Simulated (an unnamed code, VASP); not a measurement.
# C (amorphous carbon) in two plane-wave programs, part 2 of 2

Wanted: the spread between two codes on one cell, functional and k mesh. Of the first pair: The structure shown is the start of the unnamed-code relaxation below; VASP solves that cell, so the two are compared at the walk's first step.

VASP 6.6.1 and the unnamed code.

So far. Step 3 (VASP: single point, PBE, start cell, pair 1): The run ends at a pressure of -8.96 GPa, with forces up to 4.3 eV/Å.

## Step 6: VASP: single point, PBE, relaxed atoms in a fixed cell, pair 2

Level of this step: PBE; plane waves and PAW (C) (VASP).

The same cell, functional, mesh and smearing now go to VASP, with its own data sets.

INCAR reads:

```
SYSTEM = C
PREC = Accurate
ENCUT = 520
EDIFF = 1E-06
NELM = 120
ISMEAR = 0
SIGMA = 0.05
LREAL = Auto
ALGO = Normal
GGA = PE
NBANDS = 432
LORBIT = 11
LWAVE = .FALSE.
LCHARG = .FALSE.
ISIF = 2
LASPH = .TRUE.
GGA_COMPAT = .FALSE.
EFERMI = MIDGAP
NCORE = 4
```

POSCAR reads:

```
C
1.0
   12.3406000000      0.0000000000      0.0000000000
    0.0000000000     12.3406000000      0.0000000000
    0.0000000000      0.0000000000     12.3406000000
C
159
Direct
    0.2576500000      0.7631500000      0.6693400000
    0.7243200000      0.8846800000      0.0394600000
[... 1 atom line left out ...]
    0.6378500000      0.9854500000      0.7051300000
    0.8892400000      0.0493600000      0.4735700000
[... 1 atom line left out ...]
    0.4619100000      0.3602400000      0.7212500000
[... 3 atom lines left out ...]
    0.6147300000      0.1638900000      0.6376000000
    0.7806300000      0.1796600000      0.1151900000
[... 2 atom lines left out ...]
    0.5837900000      0.2529500000      0.4531700000
[... 6 atom lines left out ...]
    0.4183600000      0.9893900000      0.4135300000
    0.4200400000      0.3990500000      0.4455200000
[... 3 atom lines left out ...]
    0.3389200000      0.4218800000      0.5217700000
[... 2 atom lines left out ...]
    0.5748000000      0.1494100000      0.7535100000
    0.7177000000      0.4690300000      0.5634600000
[... 2 atom lines left out ...]
    0.4555000000      0.3502400000      0.1998900000
[... 2 atom lines left out ...]
    0.4508500000      0.4799100000      0.3622800000
[... 1 atom line left out ...]
    0.6201900000      0.9133100000      0.3777600000
    0.8212000000      0.4758700000      0.6083500000
    0.7475900000      0.0649700000      0.1380600000
[... 6 atom lines left out ...]
    0.6162000000      0.4584900000      0.6354200000
[... 5 atom lines left out ...]
    0.9889300000      0.2306100000      0.4297700000
    0.7798000000      0.0547000000      0.4462600000
[... 2 atom lines left out ...]
    0.7655700000      0.3885900000      0.1523100000
    0.3495400000      0.0872400000      0.3738900000
[... 1 atom line left out ...]
    0.7709900000      0.4740300000      0.2425600000
    0.3703800000      0.1779200000      0.3018400000
[... 2 atom lines left out ...]
    0.7971400000      0.4578700000      0.3688000000
[... 3 atom lines left out ...]
    0.5193500000      0.9539000000      0.3896000000
    0.6505100000      0.2482600000      0.2501800000
    0.9698000000      0.3257700000      0.3741300000
[... 1 atom line left out ...]
    0.7217000000      0.0237200000      0.2451700000
    0.5581900000      0.3633900000      0.6438900000
[... 1 atom line left out ...]
    0.7058400000      0.0075800000      0.5257300000
[... 6 atom lines left out ...]
    0.9393300000      0.0917500000      0.5782500000
[... 2 atom lines left out ...]
    0.4890900000      0.3004000000      0.4114400000
[... 1 atom line left out ...]
    0.7218000000      0.0962100000      0.3479400000
[... 6 atom lines left out ...]
    0.7171800000      0.5022800000      0.4451700000
[... 2 atom lines left out ...]
    0.7464100000      0.2697000000      0.1763500000
[... 1 atom line left out ...]
    0.6909300000      0.9106600000      0.2746600000
[... 3 atom lines left out ...]
    0.6487200000      0.0537600000      0.6068300000
[... 1 atom line left out ...]
    0.6581000000      0.1916200000      0.3574400000
[... 11 atom lines left out ...]
    0.4585600000      0.2628600000      0.2971500000
[... 6 atom lines left out ...]
    0.4637300000      0.4603400000      0.2470100000
[... 2 atom lines left out ...]
    0.5482700000      0.2745700000      0.2226300000
[... 6 atom lines left out ...]
    0.8966900000      0.4207200000      0.4194700000
[... 12 atom lines left out ...]
    0.5936400000      0.2579200000      0.5781700000
[... 9 atom lines left out ...]
    0.3701100000      0.2887800000      0.6841000000
    0.6902000000      0.8962200000      0.4764100000
```

KPOINTS reads:

```
Automatic mesh
0
Gamma
1 1 1
0 0 0
```

Potentials, in the order of the species: C (PBE family, release 64).

Launch:

```sh
$ mpirun -np 16 vasp_gam
```

Numbers of over 12 decimals in the logs are rounded to 6 here.

The log of the run:

```text
[... set-up lines as in an earlier step ...]
 entering main loop
       N       E                     dE             d eps       ncg     rms          rms(c)
DAV:   1     0.466767806384E+04    0.46677E+04   -0.35257E+05   872   0.141E+03
DAV:   2    -0.913307338638E+03   -0.55810E+04   -0.52817E+04  1096   0.327E+02
DAV:   3    -0.139579858067E+04   -0.48249E+03   -0.46926E+03  1040   0.965E+01
DAV:   4    -0.141303335328E+04   -0.17235E+02   -0.17083E+02  1112   0.192E+01
[...]
DAV:  20    -0.133304160078E+04    0.14120E-04   -0.10285E-05   944   0.519E-03    0.428E-03
DAV:  21    -0.133304159900E+04    0.17841E-05   -0.27229E-06   720   0.271E-03    0.235E-03
DAV:  22    -0.133304159909E+04   -0.91575E-07   -0.85988E-07   632   0.158E-03
   1 F= -.13330416E+04 E0= -.13330412E+04  d E =-.850842E-03
```

OUTCAR, selected parts (step 6):

```text
  FREE ENERGIE OF THE ION-ELECTRON SYSTEM (eV)
  ---------------------------------------------------
  free  energy   TOTEN  =     -1333.0415990918 eV

  energy  without entropy=    -1333.0407482501  energy(sigma->0) =    -1333.04117367
```

The run ends at a pressure of -9.59 GPa, with forces up to 0.10 eV/Å.

## Step 7: Side by side

Compared:

```tsv
quantity	unnamed code	VASP	difference
gap on the k mesh (eV)	0.205	0.205	0.000
```

The largest component of a force difference here is 104 meV/Å. A gap on the mesh is an upper bound, since the band edges may lie between its points.

## Step 8: unnamed code: relaxation, PBE

The two programs are compared at the cell with which this relaxation starts, whose forces are those of its first step.

The structure compared here is the start of the unnamed-code relaxation; VASP solves that cell, so the two are compared at the walk's first step.

input.yaml reads:

```yaml
crystal:
  lattice:
    - [12.3406, 0.0, 0.0]
    - [0.0, 12.3406, 0.0]
    - [0.0, 0.0, 12.3406]
  atoms:
    - { symbol: C, position: [0.25612, 0.76552, 0.67207] }
    - { symbol: C, position: [0.73334, 0.8819, 0.03196] }
[... 1 atom line left out ...]
    - { symbol: C, position: [0.63614, 0.98543, 0.69918] }
[... 9 atom lines left out ...]
    - { symbol: C, position: [0.17513, 0.78881, 0.34055] }
[... 1 atom line left out ...]
    - { symbol: C, position: [0.05006, 0.74357, 0.63912] }
[... 3 atom lines left out ...]
    - { symbol: C, position: [0.37833, 0.61274, 0.60105] }
[... 1 atom line left out ...]
    - { symbol: C, position: [0.42095, 0.98682, 0.41228] }
[... 2 atom lines left out ...]
    - { symbol: C, position: [0.42059, 0.69258, 0.77206] }
[... 2 atom lines left out ...]
    - { symbol: C, position: [0.09846, 0.23935, 0.58764] }
    - { symbol: C, position: [0.09403, 0.83813, 0.94307] }
[... 5 atom lines left out ...]
    - { symbol: C, position: [0.54601, 0.03208, 0.76562] }
    - { symbol: C, position: [0.44212, 0.96854, 0.78228] }
[... 1 atom line left out ...]
    - { symbol: C, position: [0.18755, 0.11125, 0.83378] }
[... 3 atom lines left out ...]
    - { symbol: C, position: [0.10021, 0.04127, 0.78924] }
[... 4 atom lines left out ...]
    - { symbol: C, position: [0.28521, 0.10146, 0.76274] }
    - { symbol: C, position: [0.28234, 0.75787, 0.31687] }
[... 3 atom lines left out ...]
    - { symbol: C, position: [0.29583, 0.55334, 0.55156] }
    - { symbol: C, position: [0.32795, 0.99588, 0.74003] }
[... 3 atom lines left out ...]
    - { symbol: C, position: [0.19017, 0.28333, 0.59218] }
[... 2 atom lines left out ...]
    - { symbol: C, position: [0.35162, 0.08412, 0.37381] }
    - { symbol: C, position: [0.35233, 0.71592, 0.94658] }
[... 3 atom lines left out ...]
    - { symbol: C, position: [0.99359, 0.07406, 0.77085] }
[... 13 atom lines left out ...]
    - { symbol: C, position: [0.92977, 0.91068, 0.67481] }
[... 3 atom lines left out ...]
    - { symbol: C, position: [0.93822, 0.0918, 0.57819] }
[... 5 atom lines left out ...]
    - { symbol: C, position: [0.35546, 0.69841, 0.68077] }
[... 3 atom lines left out ...]
    - { symbol: C, position: [0.18662, 0.608, 0.55666] }
    - { symbol: C, position: [0.16654, 0.70676, 0.62682] }
[... 1 atom line left out ...]
    - { symbol: C, position: [0.39997, 0.77431, 0.859] }
[... 5 atom lines left out ...]
    - { symbol: C, position: [0.03028, 0.85436, 0.67851] }
[... 4 atom lines left out ...]
    - { symbol: C, position: [0.49789, 0.60295, 0.58416] }
    - { symbol: C, position: [0.04237, 0.93457, 0.38971] }
[... 1 atom line left out ...]
    - { symbol: C, position: [0.43186, 0.87465, 0.83593] }
[... 1 atom line left out ...]
    - { symbol: C, position: [0.24009, 0.06692, 0.40155] }
[... 6 atom lines left out ...]
    - { symbol: C, position: [0.12288, 0.8661, 0.851] }
[... 2 atom lines left out ...]
    - { symbol: C, position: [0.94587, 0.03091, 0.67252] }
    - { symbol: C, position: [0.21168, 0.20223, 0.90897] }
[... 2 atom lines left out ...]
    - { symbol: C, position: [0.224, 0.95912, 0.45619] }
[... 5 atom lines left out ...]
    - { symbol: C, position: [0.12812, 0.9194, 0.74179] }
[... 1 atom line left out ...]
    - { symbol: C, position: [0.00085, 0.19255, 0.54748] }
[... 3 atom lines left out ...]
    - { symbol: C, position: [0.31012, 0.25421, 0.87087] }
    - { symbol: C, position: [0.33979, 0.92629, 0.48102] }
[... 3 atom lines left out ...]
    - { symbol: C, position: [0.14261, 0.89013, 0.39226] }
[... 6 atom lines left out ...]
    - { symbol: C, position: [0.98899, 0.02957, 0.40486] }
    - { symbol: C, position: [0.27043, 0.92759, 0.56563] }
    - { symbol: C, position: [0.96604, 0.66494, 0.61349] }
[... 2 atom lines left out ...]
    - { symbol: C, position: [0.33849, 0.20829, 0.76863] }
[... 3 atom lines left out ...]
    - { symbol: C, position: [0.6872, 0.89823, 0.47195] }
kpoints:
  mp_grid: { grid: [1, 1, 1] }
hamiltonian:
  xc: pbe
scf:
  occupations: { method: gaussian, width: 0.05 }
output:
  forces: true
  eigenvalues: true
relax:
  f_tol: 0.05
  max_steps: 90
```

Launch:

```sh
$ dft run input.yaml --threads 4 --pin off --max-ram 8192MiB --backend cpu --events-out ev --progress --plain --runs-dir out
```

The log of the run:

```text
[...]
Crystal: 159 atoms, lattice volume = 1879.355 Å³
Basis set: ecut = 420 eV, 36785 PW (Γ), exchange–correlation on 180×180×180 points (8 copies of the dense FFT grid, shifted against one another)
Bands: 477, of which v1, the nominal top of the filled ones, is band 318 counted from 1 (317 counted from 0)
Symmetry: 1 space group operations
[...]
k-points: 1
[...]
- { symbol: C, position: [0.454281, 0.645291, 0.276769] }
    - { symbol: C, position: [0.989552, 0.224178, 0.433754] }
    - { symbol: C, position: [0.786626, 0.046073, 0.438774] }
    - { symbol: C, position: [0.184244, 0.289122, 0.591608] }
    - { symbol: C, position: [0.283227, 0.277213, 0.149283] }
    - { symbol: C, position: [0.765460, 0.389877, 0.146632] }
    - { symbol: C, position: [0.354192, 0.070803, 0.367472] }
[...]
- { symbol: C, position: [0.288214, 0.339017, 0.601054] }
    - { symbol: C, position: [0.104910, 0.264670, 0.220066] }
    - { symbol: C, position: [0.355800, 0.306650, 0.688571] }
    - { symbol: C, position: [0.686445, 0.899154, 0.467728] }
```

The job ended after 5.1 min (4 threads of AMD EPYC 9R45 (Zen 5), shared host; peak memory 2.8 GiB).

## Step 9: VASP: single point, PBE, start cell, pair 3

The same cell, functional, mesh and smearing now go to VASP, with its own data sets.

Edit INCAR of step 6 so:

```diff
@@ -17,3 +17,2 @@
 GGA_COMPAT = .FALSE.
-EFERMI = MIDGAP
 NCORE = 4
```

POSCAR reads:

```
C
1.0
   12.3406000000      0.0000000000      0.0000000000
    0.0000000000     12.3406000000      0.0000000000
    0.0000000000      0.0000000000     12.3406000000
C
159
Direct
    0.2561220686      0.7655219357      0.6720661880
    0.7333435976      0.8819020145      0.0319595482
[... 1 atom line left out ...]
    0.6361360064      0.9854302060      0.6991799426
[... 9 atom lines left out ...]
    0.1751292482      0.7888109168      0.3405507026
[... 1 atom line left out ...]
    0.0500623957      0.7435700047      0.6391180332
[... 3 atom lines left out ...]
    0.3783284443      0.6127416819      0.6010485714
[... 1 atom line left out ...]
    0.4209519796      0.9868239794      0.4122814126
[... 2 atom lines left out ...]
    0.4205873296      0.6925838290      0.7720613260
[... 2 atom lines left out ...]
    0.0984636079      0.2393481678      0.5876375541
    0.0940310844      0.8381278058      0.9430659773
[... 5 atom lines left out ...]
    0.5460107288      0.0320810982      0.7656191757
    0.4421178873      0.9685428585      0.7822796298
[... 1 atom line left out ...]
    0.1875516588      0.1112506685      0.8337763156
[... 3 atom lines left out ...]
    0.1002139280      0.0412702786      0.7892403935
[... 4 atom lines left out ...]
    0.2852130366      0.1014618414      0.7627424923
    0.2823363532      0.7578723887      0.3168727615
[... 3 atom lines left out ...]
    0.2958284038      0.5533361425      0.5515615124
    0.3279500186      0.9958835065      0.7400288479
[... 3 atom lines left out ...]
    0.1901690355      0.2833330632      0.5921835243
[... 2 atom lines left out ...]
    0.3516198564      0.0841207073      0.3738067841
    0.3523329498      0.7159214301      0.9465828242
[... 3 atom lines left out ...]
    0.9935902630      0.0740563668      0.7708539293
[... 13 atom lines left out ...]
    0.9297684067      0.9106769525      0.6748132182
[... 3 atom lines left out ...]
    0.9382201838      0.0918026676      0.5781890670
[... 5 atom lines left out ...]
    0.3554608366      0.6984101259      0.6807691684
[... 3 atom lines left out ...]
    0.1866197754      0.6080012317      0.5566585093
    0.1665397144      0.7067565596      0.6268171726
[... 1 atom line left out ...]
    0.3999724487      0.7743059495      0.8590019934
[... 5 atom lines left out ...]
    0.0302821581      0.8543587832      0.6785083383
[... 4 atom lines left out ...]
    0.4978931332      0.6029528548      0.5841612239
    0.0423723320      0.9345736836      0.3897136282
[... 1 atom line left out ...]
    0.4318590668      0.8746495308      0.8359318023
[... 1 atom line left out ...]
    0.2400936745      0.0669173298      0.4015525987
[... 6 atom lines left out ...]
    0.1228789524      0.8661005138      0.8510040030
[... 2 atom lines left out ...]
    0.9458697308      0.0309061148      0.6725199747
    0.2116833865      0.2022267961      0.9089671491
[... 2 atom lines left out ...]
    0.2240004538      0.9591186814      0.4561933780
[... 5 atom lines left out ...]
    0.1281218093      0.9193961396      0.7417872713
[... 1 atom line left out ...]
    0.0008508500      0.1925514157      0.5474774322
[... 3 atom lines left out ...]
    0.3101226845      0.2542096819      0.8708733773
    0.3397889892      0.9262920766      0.4810219924
[... 3 atom lines left out ...]
    0.1426105700      0.8901268982      0.3922580750
[... 6 atom lines left out ...]
    0.9889875695      0.0295690647      0.4048587589
    0.2704325560      0.9275886100      0.5656288997
    0.9660389284      0.6649433577      0.6134871886
[... 2 atom lines left out ...]
    0.3384924558      0.2082880897      0.7686336159
[... 3 atom lines left out ...]
    0.6872032154      0.8982302319      0.4719462587
```

KPOINTS is that of step 6.

Launch:

```sh
$ mpirun -np 16 vasp_gam
```

The log of the run:

```text
[... set-up lines as in an earlier step ...]
 entering main loop
       N       E                     dE             d eps       ncg     rms          rms(c)
DAV:   1     0.466024925669E+04    0.46602E+04   -0.35281E+05   872   0.141E+03
DAV:   2    -0.912380563536E+03   -0.55726E+04   -0.52776E+04  1096   0.327E+02
DAV:   3    -0.139112816654E+04   -0.47875E+03   -0.46541E+03  1032   0.962E+01
DAV:   4    -0.140806052702E+04   -0.16932E+02   -0.16769E+02  1088   0.191E+01
[...]
DAV:  22    -0.132734603303E+04    0.67997E-05   -0.69983E-06   944   0.424E-03    0.540E-03
DAV:  23    -0.132734603106E+04    0.19710E-05   -0.26246E-06   656   0.259E-03    0.283E-03
DAV:  24    -0.132734603074E+04    0.31221E-06   -0.13538E-06   624   0.191E-03
   1 F= -.13273460E+04 E0= -.13273229E+04  d E =-.461675E-01
```

OUTCAR, selected parts (step 9):

```text
  FREE ENERGIE OF THE ION-ELECTRON SYSTEM (eV)
  ---------------------------------------------------
  free  energy   TOTEN  =     -1327.3460307436 eV

  energy  without entropy=    -1327.2998632263  energy(sigma->0) =    -1327.32294698
```

The gap is under twice the smearing width, so the edge states are partly filled and the run can't tell a small gap from a semimetal.

## Step 10: Side by side

Forces on 9 of the 159 atoms, those with the largest forces and the largest differences (eV/Å; atoms numbered as in POSCAR):

```tsv
atom	unnamed code x, y, z	VASP x, y, z
C1	-0.907, -1.848, -1.206	-0.897, -1.808, -1.194
C17	0.113, 0.187, 0.243	0.118, 0.174, 0.137
C53	-0.058, 2.261, 0.279	-0.060, 2.235, 0.263
C102	0.991, -0.065, 0.205	1.012, -0.063, 0.212
C119	0.162, 0.645, -1.490	0.176, 0.650, -1.513
C126	-0.513, 0.675, -0.384	-0.576, 0.681, -0.414
C132	-2.260, -0.162, 3.329	-2.250, -0.157, 3.312
C139	0.836, -0.150, -0.167	0.934, -0.163, -0.212
C151	2.151, -0.906, -0.040	2.117, -0.923, 0.069
```

The forces differ by 20 meV/Å r.m.s., which is 6.5 % of the r.m.s. force of 0.307 eV/Å (both taken over all components).

## Step 11: Summary of results

| Property | Result |
| --- | --- |
| r.m.s. force difference (single point, PBE, start cell, pair 1) | 5.4 % of the r.m.s. force |
| r.m.s. force difference (single point, PBE, relaxed atoms in a fixed cell, pair 2) | 19 meV/Å |
| r.m.s. force difference (single point, PBE, start cell, pair 3) | 6.5 % of the r.m.s. force |

**Reading.** The r.m.s. force difference is 6.5 % of the r.m.s. force (single point, PBE, start cell, pair 3), beyond the 3 % picked in this series as the mark of a large difference. What causes the difference of the single point, PBE, start cell, pair 1 pair stays open here. What causes the difference of the single point, PBE, relaxed atoms in a fixed cell, pair 2 pair stays open here. What causes the difference of the single point, PBE, start cell, pair 3 pair stays open here. 1 further pair of this series is not shown here. Such differences can come from data sets, numerical settings and the points named under the comparisons, not from the functional's error against experiment.

[Lines on the potential files, build, host, timing and source positions are cut from VASP's logs without a mark.]

[Logs are printed without paths, hosts, clocks, repeated set-up lines and the standing remarks that a program may print on its own settings, such as how far it seeks lower states.]

[Hosts, paths, dates, database ids (printed as entryN), source tags and the programs' standing remarks are cut or masked in the printed files.]

[VASP runs that did not converge can be left out without a line of their own.]
